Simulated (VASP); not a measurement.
Data:

```xyz
2
Lattice="0.0000 2.8015 2.8015 2.8015 0.0000 2.8015 2.8015 2.8015 0.0000" Properties=species:S:1:pos:R:3 pbc="T T T"
Cr     0.0000     2.8015     2.8015
Te     2.8015     2.8015     2.8015
```
Starting moments (μB, in the order of the record's atoms Cr Te): 3.6 -0.1.

Level of theory: PBEsol GGA, VASP's PBE PAW potentials (set 64) (plane waves; VASP). Numerical set-up: 400 eV cut-off, Gaussian smearing of 0.050 eV, potentials Cr_pv Te.

Task: Give the spin-up energies of bands 5 to 14 at the high-symmetry points, in eV from the Fermi level.

Result: 
```json
[
 {"band": "5", "Γ": "-1.97", "X": "-5.67", "U": "-5.28", "L": "-6.74", "W": "-4.87"},
 {"band": "6", "Γ": "-1.97", "X": "-2.88", "U": "-5.04", "L": "-3.69", "W": "-4.87"},
 {"band": "7", "Γ": "-1.97", "X": "-2.88", "U": "-3.42", "L": "-3.69", "W": "-4.43"},
 {"band": "8", "Γ": "-1.71", "X": "-2.68", "U": "-1.82", "L": "-1.35", "W": "-1.27"},
 {"band": "9", "Γ": "-1.71", "X": "-1.41", "U": "-1.27", "L": "-1.35", "W": "-1.27"},
 {"band": "10", "Γ": "-0.64", "X": "-1.17", "U": "-1.04", "L": "-1.12", "W": "-1.17"},
 {"band": "11", "Γ": "-0.64", "X": "-1.17", "U": "-0.70", "L": "2.20", "W": "-1.00"},
 {"band": "12", "Γ": "-0.64", "X": "-0.64", "U": "-0.15", "L": "2.20", "W": "-0.66"},
 {"band": "13", "Γ": "3.11", "X": "0.74", "U": "2.43", "L": "2.73", "W": "4.87"},
 {"band": "14", "Γ": "6.04", "X": "4.95", "U": "6.04", "L": "4.43", "W": "5.86"}
]
```

Task: Give the spin-down energies of bands 5 to 14 at the high-symmetry points, in eV from the Fermi level.

Result: 
```csv
band,Γ,X,U,L,W
5,-0.56,-5.37,-4.92,-6.16,-4.47
6,-0.56,-2.65,-4.47,-2.62,-4.47
7,-0.56,-2.65,-2.73,-2.62,-3.73
8,0.93,-0.44,0.70,1.98,1.48
9,0.93,1.40,1.98,1.98,1.72
10,0.93,1.54,2.17,2.13,1.72
11,0.95,2.36,2.20,3.19,2.21
12,0.95,2.36,2.37,4.25,2.36
13,4.01,2.87,4.05,4.25,6.22
14,7.79,6.70,7.20,5.29,6.88
```

It has no gap at this level: it comes out as a metal or semimetal.

The structure was generated: CrTe was put into the rock salt type (Fm-3m), which need not be its known phase. It was relaxed first, which changed the volume by -18 %.
